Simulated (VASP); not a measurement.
Level of theory: r2SCAN meta-GGA with spin-orbit coupling, VASP's PBE PAW potentials (set 64) (plane waves; VASP).

VASP ran on this input.

POSCAR:
```
RbAu
1
    4.1025197403     0.0000000000     0.0000000000
    0.0000000000     4.1025197403     0.0000000000
   -0.0000000000    -0.0000000000     4.1025197403
Rb Au
1 1
Direct
  0.5000000000   0.5000000000   0.5000000000
  0.0000000000   0.0000000000   0.0000000000
```

### INCAR
```
ALGO = Normal
EDIFF = 1E-6
ENCUT = 400
GGA_COMPAT = .False.
ISMEAR = 0
LASPH = .True.
LCHARG = .False.
LMAXMIX = 6
LMIXTAU = .True.
LREAL = .False.
LSORBIT = .True.
LWAVE = .False.
MAGMOM = 0 0 0 0 0 0
METAGGA = R2SCAN
NELM = 100
PREC = Accurate
SIGMA = 0.05
SYSTEM = RbAu
```

KPOINTS_OPT:
```
k-points along high-symmetry lines
8
Line-mode
Reciprocal
  0.000000   0.000000   0.000000 ! GAMMA
  0.000000   0.500000   0.000000 ! X

  0.000000   0.500000   0.000000 ! X
  0.500000   0.500000   0.000000 ! M

  0.500000   0.500000   0.000000 ! M
  0.000000   0.000000   0.000000 ! GAMMA

  0.000000   0.000000   0.000000 ! GAMMA
  0.500000   0.500000   0.500000 ! R

  0.500000   0.500000   0.500000 ! R
  0.000000   0.500000   0.000000 ! X

  0.500000   0.500000   0.500000 ! R
  0.500000   0.500000   0.000000 ! M
```

### KPOINTS
```
Automatic mesh
0
Gamma
6 6 6
0 0 0
```

POTCAR, in this order: Rb_sv Au (PBE.64 set). Program: vasp_ncl.

Output

File OSZICAR:
```
       N       E                     dE             d eps       ncg     rms          rms(c)
DAV:   1     0.402588184353E+02    0.40259E+02   -0.81560E+03  1120   0.104E+03
DAV:   2    -0.655276761368E+02   -0.10579E+03   -0.10131E+03  1400   0.240E+02
DAV:   3    -0.721887765951E+02   -0.66611E+01   -0.66075E+01  1548   0.549E+01
DAV:   4    -0.724132432573E+02   -0.22447E+00   -0.22390E+00  1584   0.824E+00
DAV:   5    -0.724175685920E+02   -0.43253E-02   -0.43245E-02  1428   0.100E+00    0.457E+00
DAV:   6    -0.657890627637E+02    0.66285E+01   -0.38882E+00  1492   0.163E+01    0.339E+00
DAV:   7    -0.652807499181E+02    0.50831E+00   -0.39899E-01  1328   0.502E+00    0.191E+00
DAV:   8    -0.651827124790E+02    0.98037E-01   -0.27030E-01  1176   0.459E+00    0.100E+00
DAV:   9    -0.653239134018E+02   -0.14120E+00   -0.13821E-01  1128   0.356E+00    0.755E-01
DAV:  10    -0.653027912798E+02    0.21122E-01   -0.35148E-02  1420   0.149E+00    0.214E-01
DAV:  11    -0.653294690113E+02   -0.26678E-01   -0.72204E-03  1292   0.887E-01    0.102E-01
DAV:  12    -0.653307742631E+02   -0.13053E-02   -0.35182E-03  1396   0.561E-01    0.674E-02
DAV:  13    -0.653328438367E+02   -0.20696E-02   -0.11845E-03  1156   0.350E-01    0.311E-02
DAV:  14    -0.653326675764E+02    0.17626E-03   -0.10027E-04  1536   0.858E-02    0.217E-02
DAV:  15    -0.653327245427E+02   -0.56966E-04   -0.63778E-06  1304   0.263E-02    0.110E-02
DAV:  16    -0.653328695012E+02   -0.14496E-03   -0.46181E-05  1356   0.742E-02    0.315E-03
DAV:  17    -0.653328733785E+02   -0.38773E-05   -0.42665E-06  1360   0.165E-02    0.133E-03
DAV:  18    -0.653328731657E+02    0.21271E-06   -0.16126E-07   696   0.423E-03
   1 F= -.65332873E+02 E0= -.65332873E+02  d E =-.635369E-11  mag=     0.0000    -0.0000    -0.0000
       N       E                     dE             ncg
       N       E                     dE             ncg
       N       E                     dE             ncg
```

### OUTCAR
```
------------------------ aborting loop because EDIFF is reached ----------------------------------------
  FORCE on cell =-STRESS in cart. coord.  units (eV):
  Direction    XX          YY          ZZ          XY          YZ          ZX
  --------------------------------------------------------------------------------------
  Total       -0.0322670     -0.0322670     -0.0322670     -0.0000000     -0.0000000     -0.0000000
  in kB       -0.7487162     -0.7487162     -0.7487162     -0.0000000     -0.0000000     -0.0000000
  external PRESSURE =      -0.7487162 kB  Pullay stress =       0.0000000 kB
  volume of cell :       69.05
      direct lattice vectors                 reciprocal lattice vectors
     4.102519740  0.000000000  0.000000000     0.243752636  0.000000000  0.000000000
     0.000000000  4.102519740  0.000000000     0.000000000  0.243752636  0.000000000
     0.000000000  0.000000000  4.102519740     0.000000000  0.000000000  0.243752636
 POSITION                                       TOTAL-FORCE (eV/Angst)
 -----------------------------------------------------------------------------------
      2.05126      2.05126      2.05126         0.000000      0.000000      0.000000
      0.00000      0.00000      0.00000         0.000000      0.000000      0.000000
 -----------------------------------------------------------------------------------
    total drift:                                0.000000      0.000000      0.000000
  FREE ENERGIE OF THE ION-ELECTRON SYSTEM (eV)
  ---------------------------------------------------
  free  energy   TOTEN  =       -65.3328731657 eV

  energy  without entropy=      -65.3328731657  energy(sigma->0) =      -65.33287317

 Ion:    1  E_soc:     -0.0502011

 Ion:    2  E_soc:     -0.3462456
```
(Selected blocks of OUTCAR.)

OUTCAR:
```
 val. band max:        1.7446610504   @ k =   0.5000   0.5000   0.5000

 cond. band min:       2.2717265489   @ k =   0.5000   0.0000   0.0000


 Fermi energy:         1.9498354235

 k-point     1 :       0.0000    0.0000    0.0000
  band No.  band energies     occupation
      1     -26.2621      1.00000
      2     -26.2621      1.00000
      3     -10.2814      1.00000
      4     -10.2814      1.00000
      5      -9.4121      1.00000
      6      -9.4121      1.00000
      7      -9.4121      1.00000
      8      -9.4121      1.00000
      9      -2.1577      1.00000
     10      -2.1577      1.00000
     11      -2.0281      1.00000
     12      -2.0281      1.00000
     13      -2.0281      1.00000
     14      -2.0281      1.00000
     15      -0.5981      1.00000
     16      -0.5981      1.00000
     17      -0.5981      1.00000
     18      -0.5981      1.00000
     19      -0.2906      1.00000
     20      -0.2906      1.00000
     21       6.8318      0.00000
     22       6.8318      0.00000
     23       6.8318      0.00000
     24       6.8318      0.00000
     25       7.5752      0.00000
     26       7.5752      0.00000
     27       8.8517      0.00000
     28       8.8517      0.00000

 k-point     2 :       0.1667    0.0000    0.0000
  band No.  band energies     occupation
      1     -26.2567      1.00000
      2     -26.2567      1.00000
      3     -10.3133      1.00000
      4     -10.3133      1.00000
      5      -9.4859      1.00000
      6      -9.4859      1.00000
      7      -9.4056      1.00000
      8      -9.4056      1.00000
      9      -2.0174      1.00000
     10      -2.0174      1.00000
     11      -1.9932      1.00000
     12      -1.9932      1.00000
     13      -1.8124      1.00000
     14      -1.8124      1.00000
     15      -0.5839      1.00000
     16      -0.5839      1.00000
     17      -0.5512      1.00000
     18      -0.5512      1.00000
     19      -0.2995      1.00000
     20      -0.2995      1.00000
...
```

The structure comes from a computed database's RbAu entry (Pm-3m); how it stands against other phases isn't given here. It was relaxed first.
